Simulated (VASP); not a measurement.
# From one sheet to two: 1T-CdCl2 monolayer, part 3 of 5

What are the lattice, gap and band positions of 1T-CdCl2 monolayer, and what does a second sheet change?

VASP 6.6.1, plane waves and PAW; the level of theory is named at each step.

So far, gap on the k-mesh (eV): 3.95 in steps 2, 3 and 5.

### 7. With spin-orbit coupling

This step: PBE with D3(BJ), spin-orbit coupling; plane waves and PAW (Cd, Cl) (VASP 6.6.1).

For heavy elements spin-orbit coupling shifts the highest filled levels.

The input, INCAR:

```
SYSTEM = CdCl2
PREC = Normal
ENCUT = 360
EDIFF = 1E-06
NELM = 120
ISMEAR = 0
SIGMA = 0.03
LREAL = .FALSE.
ALGO = Fast
GGA = PE
IVDW = 12
LNONCOLLINEAR = .TRUE.
MAGMOM = 0 0 0 0 0 0 0 0 0
NBANDS = 38
GGA_COMPAT = .FALSE.
LASPH = .TRUE.
LSORBIT = .TRUE.
LWAVE = .FALSE.
LCHARG = .FALSE.
KPAR = 4
IDIPOL = 3
LDIPOL = .TRUE.
DIPOL = 0.5 0.5 0.5
```

The input, POSCAR:

```
CdCl2
1.0
    3.8354012550      0.0000000000      0.0000000000
   -1.9177006275      3.3215549206      0.0000000000
    0.0000000000      0.0000000000     22.0000000000
Cd Cl
1 2
Direct
    0.0000000000      0.0000000000      0.5000000000
    0.3333333333      0.6666666667      0.4333089225
    0.6666666667      0.3333333333      0.5666910775
```

The input, KPOINTS:

```
Automatic mesh
0
Gamma
9 9 1
0 0 0
```

The input, KPOINTS_OPT:

```
Line mode
14
Line-mode
Reciprocal
  0.00000000   0.00000000   0.00000000 GAMMA
  0.50000000   0.00000000   0.00000000 M

  0.50000000   0.00000000   0.00000000 M
  0.33333333   0.33333333   0.00000000 K

  0.33333333   0.33333333   0.00000000 K
  0.00000000   0.00000000   0.00000000 GAMMA
```

The projector-augmented-wave data sets are Cd and Cl (PBE family, release 64).

Launch:

```
> mpirun -np 4 vasp_ncl
```

What it wrote:

```text
[... set-up lines as in an earlier step ...]
 entering main loop
       N       E                     dE             d eps       ncg     rms          rms(c)
DAV:   1     0.193816717148E+03    0.19382E+03   -0.79586E+03  1000   0.767E+02
DAV:   2     0.181446160482E+02   -0.17567E+03   -0.16868E+03  1282   0.215E+02
DAV:   3    -0.773056763131E+01   -0.25875E+02   -0.25713E+02  1050   0.827E+01
DAV:   4    -0.835392321661E+01   -0.62336E+00   -0.62219E+00  1106   0.146E+01
DAV:   5    -0.836512848121E+01   -0.11205E-01   -0.11201E-01  1184   0.197E+00    0.800E+00
RMM:   6    -0.774761659762E+01    0.61751E+00   -0.10789E+00   999   0.546E+00    0.682E+00
RMM:   7    -0.770923223201E+01    0.38384E-01   -0.49143E-01  1086   0.334E+00    0.223E+00
RMM:   8    -0.769793936039E+01    0.11293E-01   -0.41500E-02  1131   0.127E+00    0.796E-01
RMM:   9    -0.769883865878E+01   -0.89930E-03   -0.94143E-03  1142   0.608E-01    0.244E-01
RMM:  10    -0.769909704413E+01   -0.25839E-03   -0.13412E-03  1156   0.253E-01    0.114E-01
RMM:  11    -0.769950683836E+01   -0.40979E-03   -0.66410E-04  1123   0.140E-01    0.518E-02
RMM:  12    -0.770003168792E+01   -0.52485E-03   -0.29857E-04  1142   0.110E-01    0.252E-02
RMM:  13    -0.770007977921E+01   -0.48091E-04   -0.69405E-05  1169   0.492E-02    0.110E-02
RMM:  14    -0.770039096709E+01   -0.31119E-03   -0.10122E-04  1187   0.460E-02    0.900E-03
RMM:  15    -0.770057948204E+01   -0.18851E-03   -0.93865E-05  1201   0.348E-02    0.637E-03
RMM:  16    -0.770060681498E+01   -0.27333E-04   -0.12029E-05  1029   0.147E-02    0.399E-03
RMM:  17    -0.770066336208E+01   -0.56547E-04   -0.91427E-06  1009   0.125E-02    0.268E-03
RMM:  18    -0.770068136062E+01   -0.17999E-04   -0.19471E-06   956   0.705E-03    0.177E-03
RMM:  19    -0.770070461928E+01   -0.23259E-04   -0.10187E-06   948   0.594E-03    0.989E-04
RMM:  20    -0.770070700592E+01   -0.23866E-05   -0.19256E-07   841   0.222E-03    0.588E-04
RMM:  21    -0.770070902688E+01   -0.20210E-05   -0.45095E-08   739   0.149E-03    0.391E-04
RMM:  22    -0.770071036143E+01   -0.13345E-05   -0.39486E-08   778   0.139E-03    0.178E-04
RMM:  23    -0.770071035694E+01    0.44861E-08   -0.28984E-10   426   0.512E-04
   1 F= -.82324471E+01 E0= -.82324471E+01  d E =-.104674E-14  mag=     0.0000    -0.0000     0.0000
 Start KPOINTS_OPT (optional k-point list driver)
k-point batch [1-12\42]
       N       E                     dE             ncg
DAV:   1    -0.104967176889E+04   -0.38043E+04     1016
DAV:   2    -0.306988611985E+04   -0.20202E+04     1268
DAV:   3    -0.337110599984E+04   -0.30122E+03     1076
DAV:   4    -0.337834416113E+04   -0.72382E+01     1096
DAV:   5    -0.337850214920E+04   -0.15799E+00     1202
DAV:   6    -0.337850596931E+04   -0.38201E-02     1166
DAV:   7    -0.337850613567E+04   -0.16636E-03     1216
DAV:   8    -0.337850614362E+04   -0.79445E-05     1126
DAV:   9    -0.337850614399E+04   -0.36966E-06      848
[...]
k-point batch [37-42\42]
       N       E                     dE             ncg
DAV:   1     0.270109971008E+04   -0.83109E+03      480
DAV:   2     0.165884152818E+04   -0.10423E+04      602
DAV:   3     0.149270771296E+04   -0.16613E+03      546
DAV:   4     0.148888542761E+04   -0.38223E+01      518
DAV:   5     0.148879563634E+04   -0.89791E-01      564
DAV:   6     0.148879271247E+04   -0.29239E-02      570
DAV:   7     0.148879257793E+04   -0.13454E-03      580
DAV:   8     0.148879257094E+04   -0.69954E-05      562
DAV:   9     0.148879257058E+04   -0.36013E-06      420
```

Run time: 3.1 min. Hardware: 4 MPI ranks of Intel Xeon Platinum 8259CL at 2.50GHz (Skylake/Cascade Lake), shared host; peak memory 1.9 GiB.

Parts of OUTCAR (step 7):

```text
   k-points           NKPTS =     12   k-points in BZ     NKDIM =     12   number of bands    NBANDS=     38

   NELECT =      26.0000    total number of electrons

 dipolmoment           0.000000      0.000000     -0.000000 electrons x Angstroem

 E-fermi :  -5.7784

 k-point     1 :       0.0000    0.0000    0.0000
  band No.  band energies     occupation
    ...
     22      -6.4340      1.00000
     23      -5.9818      1.00000
     24      -5.9818      1.00000
     25      -5.9315      1.00000
     26      -5.9315      1.00000
     27      -2.0035      0.00000
     28      -2.0035      0.00000
     29       0.3151      0.00000
     30       0.3151      0.00000
     31       1.7475      0.00000
    ...

 Edisp (eV)   -0.53174

  Total       0.01477     0.01477    -0.13199    -0.00000     0.00000     0.00000
  in kB       0.08445     0.08445    -0.75453    -0.00000     0.00000     0.00000
  external pressure =       -0.20 kB  Pullay stress =        0.00 kB

 POSITION                                       TOTAL-FORCE (eV/Angst)
 -----------------------------------------------------------------------------------
      0.00000      0.00000     11.00000        -0.000000      0.000000      0.000000
     -0.00000      2.21437      9.53280         0.000000     -0.000000     -0.008886
      1.91770      1.10718     12.46720        -0.000000      0.000000      0.008886
 -----------------------------------------------------------------------------------
    total drift:                                0.000000      0.000000      0.000000

  FREE ENERGIE OF THE ION-ELECTRON SYSTEM (eV)
  ---------------------------------------------------
  free  energy   TOTEN  =        -8.2324470517 eV

  energy  without entropy=       -8.2324470517  energy(sigma->0) =       -8.23244705

 vacuum level on the upper side and lower side of the slab         1.969         1.969

 Spin-Orbit-Coupling matrix elements
 Ion:    1  E_soc:     -0.0501944
 Ion:    2  E_soc:     -0.0033974
 Ion:    3  E_soc:     -0.0033974

[... 7 parts as in an earlier step ...]

[... 8 further parts left out ...]
```

LASPH is switched on together with spin-orbit coupling, so the change from the scalar run holds both.

Numbers from this step:

```
electronic cycles                 : 23
free energy (TOTEN)               : -8.232 eV
Fermi energy                      : -5.778 eV
least gap on mesh and path        : 3.928 eV
least direct gap on mesh and path : 3.928 eV
dipole moment                     : 0, 0, 0 e·Å
```

On-site spin-orbit energy by atom:

```csv
atom,on-site spin-orbit energy (eV)
Cd1,-0.0502
Cl2,-0.0034
Cl3,-0.0034
```

Electronic bands along the path, in eV, zero at the valence-band top; v1 is the highest filled band, c1 the lowest empty one:

```csv
point,v4,v3,v2,v1,c1,c2,c3,c4
Γ,-0.05,-0.05,0.00,0.00,3.93,3.93,6.25,6.25
0.54 of the way,-0.42,-0.42,-0.08,-0.08,4.92,4.92,7.14,7.14
M,-0.23,-0.23,-0.10,-0.10,4.76,4.76,7.03,7.03
0.46 of the way,-0.32,-0.32,-0.22,-0.22,5.03,5.03,7.57,7.57
K,-0.35,-0.35,-0.33,-0.33,5.29,5.29,8.37,8.37
0.54 of the way,-0.33,-0.33,-0.29,-0.29,4.99,4.99,7.70,7.70
Γ,-0.05,-0.05,0.00,0.00,3.93,3.93,6.25,6.25
```

### 8. A rigid stacking

This step: PBE with D3(BJ); plane waves and PAW (Cd, Cl) (VASP 6.6.1).

System of this step: bilayer of 1T-CdCl2 monolayer. The cell holds 6 atoms: 2 Cd and 4 Cl. Cell: a = 3.835 Å, b = 3.835 Å, c = 25.969 Å, α = 90.0°, β = 90.0°, γ = 120.0°. upper sheet same orientation, shifted by (0.00, 0.00). Vacuum lies along c.

Two rigid sheets are set at a typed distance in several high-symmetry stackings, to find where to start. The upper sheet is shifted or turned in the plane and never flipped over.

The input, INCAR:

```
SYSTEM = CdCl2
PREC = Normal
ENCUT = 360
EDIFF = 1E-05
NELM = 120
ISMEAR = 0
SIGMA = 0.03
LREAL = .FALSE.
ALGO = Fast
GGA = PE
IVDW = 12
NBANDS = 32
LORBIT = 11
LWAVE = .FALSE.
LCHARG = .FALSE.
KPAR = 4
IDIPOL = 3
LDIPOL = .TRUE.
DIPOL = 0.5 0.5 0.5
```

The input, POSCAR:

```
CdCl2
1.0
    3.8354012550      0.0000000000      0.0000000000
   -1.9177006275      3.3215549206      0.0000000000
    0.0000000000      0.0000000000     25.9688148200
Cd Cl
2 4
Direct
    0.0000000000      0.0000000000      0.3838143500
    0.0000000000      0.0000000000      0.6161856500
    0.3333333300      0.6666666700      0.3273156700
    0.6666666700      0.3333333300      0.4403130300
    0.3333333300      0.6666666700      0.5596869700
    0.6666666700      0.3333333300      0.6726843300
```

KPOINTS is that of step 7.

Launch:

```
> mpirun -np 4 vasp_std
```

What it wrote:

```text
[banner, memory and clock lines left out]
running    4 mpi-ranks, on    1 nodes
 distrk:  each k-point on    1 cores,    4 groups
 distr:  one band on    1 cores,    1 groups

 POSCAR found type information on POSCAR CdCl
 POSCAR found :  2 types and       6 ions
 LDA part: xc-table for (Slater+PW92), standard interpolation
 POSCAR, INCAR and KPOINTS ok, starting setup
 FFT: planning ... GRIDC
 FFT: planning ... GRID_SOFT
 FFT: planning ... GRID
 WAVECAR not read
 entering main loop
       N       E                     dE             d eps       ncg     rms          rms(c)
DAV:   1     0.378861007059E+03    0.37886E+03   -0.18368E+04   792   0.989E+02
DAV:   2     0.255163992508E+02   -0.35334E+03   -0.34290E+03  1056   0.271E+02
DAV:   3    -0.158142885057E+02   -0.41331E+02   -0.41139E+02   840   0.920E+01
DAV:   4    -0.166378892406E+02   -0.82360E+00   -0.82193E+00   936   0.147E+01
DAV:   5    -0.166569631741E+02   -0.19074E-01   -0.19072E-01   896   0.224E+00    0.112E+01
RMM:   6    -0.154147827541E+02    0.12422E+01   -0.25172E+00   814   0.672E+00    0.957E+00
RMM:   7    -0.153499979063E+02    0.64785E-01   -0.13147E+00   843   0.427E+00    0.305E+00
RMM:   8    -0.153226520369E+02    0.27346E-01   -0.11039E-01   866   0.166E+00    0.113E+00
RMM:   9    -0.153251277151E+02   -0.24757E-02   -0.32485E-02   881   0.911E-01    0.340E-01
RMM:  10    -0.153249276859E+02    0.20003E-03   -0.32958E-03   893   0.364E-01    0.166E-01
RMM:  11    -0.153258315621E+02   -0.90388E-03   -0.24578E-03   870   0.279E-01    0.160E-01
RMM:  12    -0.153258175607E+02    0.14001E-04   -0.48806E-04   903   0.140E-01    0.504E-02
RMM:  13    -0.153258745420E+02   -0.56981E-04   -0.17868E-04   863   0.646E-02    0.166E-02
RMM:  14    -0.153261075771E+02   -0.23304E-03   -0.80147E-05   705   0.383E-02    0.104E-02
RMM:  15    -0.153261797714E+02   -0.72194E-04   -0.61987E-05   716   0.312E-02    0.181E-02
RMM:  16    -0.153262243684E+02   -0.44597E-04   -0.20381E-05   621   0.159E-02    0.926E-03
RMM:  17    -0.153262301667E+02   -0.57982E-05   -0.57930E-06   517   0.938E-03
   1 F= -.16548993E+02 E0= -.16548993E+02  d E =-.637440E-15
```

Wall time 25 s (4 MPI ranks); peak memory 0.93 GiB; 89 s of CPU time.

Parts of OUTCAR (step 8):

```text
   k-points           NKPTS =     12   k-points in BZ     NKDIM =     12   number of bands    NBANDS=     32

   ENCUT  =  360.0 eV  26.46 Ry    5.14 a.u.   5.93  5.93 40.18*2*pi/ulx,y,z

   NELECT =      52.0000    total number of electrons

 E-fermi :  -4.3848

 k-point     1 :       0.0000    0.0000    0.0000
  band No.  band energies     occupation
    ...
     22      -4.9887      2.00000
     23      -4.5868      2.00000
     24      -4.5867      2.00000
     25      -4.5413      2.00000
     26      -4.5413      2.00000
     27      -0.7888      0.00000
     28      -0.3174      0.00000
     29       1.7248      0.00000
     30       1.8143      0.00000
     31       3.1621      0.00000
    ...

 Edisp (eV)   -1.22276

  Total      -0.01068    -0.01068    -0.46964    -0.00000    -0.00000     0.00000
  in kB      -0.05172    -0.05172    -2.27442    -0.00000    -0.00000     0.00000
  external pressure =       -0.79 kB  Pullay stress =        0.00 kB

 POSITION                                       TOTAL-FORCE (eV/Angst)
 -----------------------------------------------------------------------------------
      0.00000      0.00000      9.96720         0.000000      0.000000      0.034476
      0.00000      0.00000     16.00161         0.000000     -0.000000     -0.034476
     -0.00000      2.21437      8.50000        -0.000000      0.000000     -0.008600
      1.91770      1.10718     11.43441        -0.000000     -0.000000      0.002026
     -0.00000      2.21437     14.53441         0.000000      0.000000     -0.002026
      1.91770      1.10718     17.46881        -0.000000      0.000000      0.008600
 -----------------------------------------------------------------------------------
    total drift:                               -0.000000      0.000000      0.000000

  FREE ENERGIE OF THE ION-ELECTRON SYSTEM (eV)
  ---------------------------------------------------
  free  energy   TOTEN  =       -16.5489934668 eV

  energy  without entropy=      -16.5489934668  energy(sigma->0) =      -16.54899347

 vacuum level on the upper side and lower side of the slab         3.385         3.385

[... 2 parts as in an earlier step ...]

[... 14 further parts left out ...]
```

Numbers from this step:

- electronic cycles: 17
- electrons: 52
- free energy (TOTEN): -16.55 eV
- Fermi energy: -4.385 eV
- gap on the k-mesh: 3.752 eV
- least direct gap on the k-mesh: 3.752 eV

Energy at zero smearing: -16.54899 eV.

### 9. A rigid stacking

INCAR is that of step 8.

The input, POSCAR:

```
CdCl2
1.0
    3.8354012550      0.0000000000      0.0000000000
   -1.9177006275      3.3215549206      0.0000000000
    0.0000000000      0.0000000000     25.9688148200
Cd Cl
2 4
Direct
    0.0000000000      0.0000000000      0.3838143500
    0.3333333300      0.6666666700      0.6161856500
    0.3333333300      0.6666666700      0.3273156700
    0.6666666700      0.3333333300      0.4403130300
    0.6666666700      0.3333333300      0.5596869700
    0.0000000000      1.0000000000      0.6726843300
```

KPOINTS is that of step 8.

Launch:

```
> mpirun -np 4 vasp_std
```

What it wrote:

```text
[... set-up lines as in an earlier step ...]
 entering main loop
       N       E                     dE             d eps       ncg     rms          rms(c)
DAV:   1     0.379818493247E+03    0.37982E+03   -0.18374E+04   792   0.989E+02
DAV:   2     0.263486317988E+02   -0.35347E+03   -0.34153E+03  1024   0.270E+02
DAV:   3    -0.156518237017E+02   -0.42000E+02   -0.41784E+02   856   0.929E+01
DAV:   4    -0.165271837476E+02   -0.87536E+00   -0.87327E+00   944   0.151E+01
[...]
RMM:  16    -0.152141632059E+02   -0.64386E-04   -0.22445E-05   627   0.160E-02    0.107E-02
RMM:  17    -0.152141740619E+02   -0.10856E-04   -0.82385E-06   548   0.106E-02    0.349E-03
RMM:  18    -0.152141778424E+02   -0.37805E-05   -0.11807E-06   374   0.565E-03
   1 F= -.16433051E+02 E0= -.16433051E+02  d E =-.246964E-13
```

Run time: 27 s. Hardware: 4 MPI ranks; peak memory 0.91 GiB; 91 s of CPU time.

OUTCAR, selected parts (step 9):

```text
 Edisp (eV)   -1.21887

  Total      -0.09304    -0.09304     0.90429     0.00000     0.00000     0.00000
  in kB      -0.45058    -0.45058     4.37940     0.00000     0.00000     0.00000
  external pressure =        1.16 kB  Pullay stress =        0.00 kB

 POSITION                                       TOTAL-FORCE (eV/Angst)
 -----------------------------------------------------------------------------------
      0.00000      0.00000      9.96720         0.000000      0.000000     -0.000636
     -0.00000      2.21437     16.00161         0.000000      0.000000      0.000636
     -0.00000      2.21437      8.50000        -0.000000     -0.000000     -0.009408
      1.91770      1.10718     11.43441         0.000000     -0.000000     -0.362036
      1.91770      1.10718     14.53441        -0.000000      0.000000      0.362036
      0.00000      0.00000     17.46881         0.000000      0.000000      0.009408
 -----------------------------------------------------------------------------------
    total drift:                               -0.000013      0.000007     -0.000009

  FREE ENERGIE OF THE ION-ELECTRON SYSTEM (eV)
  ---------------------------------------------------
  free  energy   TOTEN  =       -16.4330512646 eV

  energy  without entropy=      -16.4330512646  energy(sigma->0) =      -16.43305126

[... 2 parts as in an earlier step ...]

[... 1 further part left out ...]
[key lines of the parts left out:]
E-fermi :  -4.2177
```

Energy at zero smearing: -16.43305 eV.

### 10. A rigid stacking

INCAR is that of step 9.

The input, POSCAR:

```
CdCl2
1.0
    3.8354012550      0.0000000000      0.0000000000
   -1.9177006275      3.3215549206      0.0000000000
    0.0000000000      0.0000000000     25.9688148200
Cd Cl
2 4
Direct
    0.0000000000      0.0000000000      0.3838143500
    0.6666666700      0.3333333300      0.6161856500
    0.3333333300      0.6666666700      0.3273156700
    0.6666666700      0.3333333300      0.4403130300
    1.0000000000      0.0000000000      0.5596869700
    0.3333333300      0.6666666700      0.6726843300
```

KPOINTS is that of step 9.

Launch:

```
> mpirun -np 4 vasp_std
```

What it wrote:

```text
[... set-up lines as in an earlier step ...]
 entering main loop
       N       E                     dE             d eps       ncg     rms          rms(c)
DAV:   1     0.384258682275E+03    0.38426E+03   -0.18315E+04   784   0.989E+02
DAV:   2     0.255687591479E+02   -0.35869E+03   -0.35091E+03  1064   0.272E+02
DAV:   3    -0.157839577452E+02   -0.41353E+02   -0.41188E+02   824   0.929E+01
DAV:   4    -0.166367772637E+02   -0.85282E+00   -0.85057E+00   944   0.149E+01
[...]
RMM:  15    -0.153265752923E+02   -0.57038E-04   -0.54128E-05   700   0.296E-02    0.162E-02
RMM:  16    -0.153266238976E+02   -0.48605E-04   -0.20120E-05   627   0.157E-02    0.101E-02
RMM:  17    -0.153266307051E+02   -0.68075E-05   -0.71956E-06   541   0.102E-02
   1 F= -.16549561E+02 E0= -.16549561E+02  d E =-.385137E-19
```

Elapsed: 28 s, on 4 MPI ranks; peak memory 0.92 GiB.

Parts of OUTCAR (step 10):

```text
 Edisp (eV)   -1.22293

  Total      -0.00487    -0.00487    -0.47311     0.00000    -0.00000     0.00000
  in kB      -0.02359    -0.02359    -2.29125     0.00000    -0.00000     0.00000
  external pressure =       -0.78 kB  Pullay stress =        0.00 kB

 POSITION                                       TOTAL-FORCE (eV/Angst)
 -----------------------------------------------------------------------------------
      0.00000      0.00000      9.96720        -0.000000     -0.000000      0.037519
      1.91770      1.10718     16.00161         0.000000      0.000000     -0.037519
     -0.00000      2.21437      8.50000        -0.000000     -0.000000     -0.008527
      1.91770      1.10718     11.43441         0.000000     -0.000000     -0.003604
      0.00000      0.00000     14.53441        -0.000000     -0.000000      0.003604
     -0.00000      2.21437     17.46881         0.000000     -0.000000      0.008527
 -----------------------------------------------------------------------------------
    total drift:                                0.000012     -0.000007      0.000009

  FREE ENERGIE OF THE ION-ELECTRON SYSTEM (eV)
  ---------------------------------------------------
  free  energy   TOTEN  =       -16.5495614631 eV

  energy  without entropy=      -16.5495614631  energy(sigma->0) =      -16.54956146

[... 2 parts as in an earlier step ...]

[... 1 further part left out ...]
[key lines of the parts left out:]
E-fermi :  -4.3607
```

Energy at zero smearing: -16.54956 eV.

(Part 3 of 5 ends here.)

[Lines on the potential files, build, host, timing and source positions are cut from VASP's logs without a mark.]

[Logs are printed without paths, hosts, clocks, repeated set-up lines and the standing remarks that a program may print on its own settings, such as how far it seeks lower states.]

[Hosts, paths, dates, database ids (printed as entryN), source tags and the programs' standing remarks are cut or masked in the printed files.]

[Runs that stopped without an error message from VASP are left out.]

[In band tables of VASP the shares of atoms and orbitals are scaled to a sum of 1 inside the atoms' spheres.]
